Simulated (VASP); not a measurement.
All values below come from r2SCAN meta-GGA with spin-orbit coupling, VASP's PBE PAW potentials (set 64) (plane waves; VASP 6.6.1).

Input for VASP

### KPOINTS
```
K-points
0
G
  7 7 4
```

### KPOINTS_OPT
```
k-points along high-symmetry lines
5
Line-mode
Reciprocal
  0.000000   0.000000   0.000000 ! GAMMA
  0.500000  -0.000000   0.000000 ! M

  0.500000  -0.000000   0.000000 ! M
  0.333333   0.333333   0.000000 ! K

  0.333333   0.333333   0.000000 ! K
  0.000000   0.000000   0.000000 ! GAMMA

  0.000000   0.000000   0.000000 ! GAMMA
  0.000000   0.000000   0.500000 ! A

  0.000000   0.000000   0.500000 ! A
  0.500000  -0.000000   0.500000 ! L

  0.500000  -0.000000   0.500000 ! L
  0.333333   0.333333   0.500000 ! H

  0.333333   0.333333   0.500000 ! H
  0.000000   0.000000   0.500000 ! A

  0.500000  -0.000000   0.500000 ! L
  0.500000  -0.000000   0.000000 ! M

  0.333333   0.333333   0.500000 ! H
  0.333333   0.333333   0.000000 ! K
```

**POSCAR**
```
PtS2
3.546030
  0.5000000523  -0.8660255143   0.0000000000
  0.5000000523   0.8660255143   0.0000000000
  0.0000000000   0.0000000000   1.5802927403
Pt S
1 2
Cart
  0.0000000000   0.0000000000   0.0000000000
  0.5000000523   0.2886757488   0.3479865797
  0.5000000523  -0.2886757488   1.2323061606
```

**INCAR**
```
ALGO = Normal
EDIFF = 1E-6
ENCUT = 400
GGA_COMPAT = F
ISMEAR = 0
LASPH = T
LCHARG = F
LMAXMIX = 6
LMIXTAU = T
LREAL = F
LSORBIT = T
LWAVE = F
MAGMOM = 9*0
METAGGA = R2SCAN
NELM = 100
PREC = Accurate
SIGMA = 0.05
SYSTEM = PtS2
```

POTCAR, in this order: Pt S (PBE.64 set). Program: vasp_ncl.

What VASP printed:

### OSZICAR
```
       N       E                     dE             d eps       ncg     rms          rms(c)
DAV:   1     0.523348878372E+02    0.52335E+02   -0.89110E+03  1704   0.108E+03
DAV:   2    -0.695482948504E+02   -0.12188E+03   -0.11702E+03  2082   0.237E+02
DAV:   3    -0.762323070398E+02   -0.66840E+01   -0.65859E+01  2042   0.571E+01
DAV:   4    -0.763498875796E+02   -0.11758E+00   -0.11740E+00  2088   0.845E+00
DAV:   5    -0.763524020678E+02   -0.25145E-02   -0.25140E-02  2056   0.120E+00    0.199E+01
DAV:   6    -0.704929447674E+02    0.58595E+01   -0.10234E+01  1824   0.360E+01    0.146E+01
DAV:   7    -0.691417402031E+02    0.13512E+01   -0.14909E+00  1788   0.152E+01    0.736E+00
DAV:   8    -0.692229033520E+02   -0.81163E-01   -0.33338E-01  1946   0.451E+00    0.263E+00
DAV:   9    -0.692159470447E+02    0.69563E-02   -0.39191E-02  1854   0.255E+00    0.696E-01
DAV:  10    -0.692430557460E+02   -0.27109E-01   -0.25914E-02  1896   0.135E+00    0.269E-01
DAV:  11    -0.692472184499E+02   -0.41627E-02   -0.28725E-03  1910   0.438E-01    0.146E-01
DAV:  12    -0.692469994926E+02    0.21896E-03   -0.40355E-04  1890   0.176E-01    0.658E-02
DAV:  13    -0.692469867941E+02    0.12699E-04   -0.46984E-04  1758   0.238E-01    0.258E-02
DAV:  14    -0.692472649994E+02   -0.27821E-03   -0.12010E-04  1740   0.104E-01    0.124E-02
DAV:  15    -0.692472548659E+02    0.10134E-04   -0.12763E-05  1842   0.408E-02    0.392E-03
DAV:  16    -0.692472676758E+02   -0.12810E-04   -0.66081E-06  1854   0.260E-02    0.102E-03
DAV:  17    -0.692472678051E+02   -0.12921E-06   -0.14127E-07  1326   0.321E-03
   1 F= -.69247268E+02 E0= -.69247268E+02  d E =-.441759E-14  mag=     0.0000     0.0000     0.0000
       N       E                     dE             ncg
       N       E                     dE             ncg
```

File OUTCAR:
```
------------------------ aborting loop because EDIFF is reached ----------------------------------------
  FORCE on cell =-STRESS in cart. coord.  units (eV):
  Direction    XX          YY          ZZ          XY          YZ          ZX
  --------------------------------------------------------------------------------------
  Total        0.0867102      0.0867102      0.0915644      0.0000000      0.0000000     -0.0000000
  in kB        2.2765924      2.2765925      2.4040412      0.0000000      0.0000000     -0.0000000
  external PRESSURE =       2.3190754 kB  Pullay stress =       0.0000000 kB
  volume of cell :       61.02
      direct lattice vectors                 reciprocal lattice vectors
     1.773015186 -3.070952455  0.000000000     0.282005481 -0.162815937  0.000000000
     1.773015186  3.070952455  0.000000000     0.282005481  0.162815937  0.000000000
     0.000000000  0.000000000  5.603765466     0.000000000  0.000000000  0.178451437
 POSITION                                       TOTAL-FORCE (eV/Angst)
 -----------------------------------------------------------------------------------
      0.00000      0.00000      0.00000        -0.000000     -0.000000      0.000000
      1.77302      1.02365      1.23397         0.000000      0.000000      0.035424
      1.77302     -1.02365      4.36979         0.000000      0.000000     -0.035424
 -----------------------------------------------------------------------------------
    total drift:                                0.000000     -0.000000      0.000000
  FREE ENERGIE OF THE ION-ELECTRON SYSTEM (eV)
  ---------------------------------------------------
  free  energy   TOTEN  =       -69.2472678051 eV

  energy  without entropy=      -69.2472678051  energy(sigma->0) =      -69.24726781

 Ion:    1  E_soc:     -0.7462927

 Ion:    2  E_soc:      0.0007690

 Ion:    3  E_soc:      0.0007690
```
(Selected blocks of OUTCAR.)

The compound is PtS2 in the 1T layered structure. It was relaxed first, which changed the volume by +12 %.
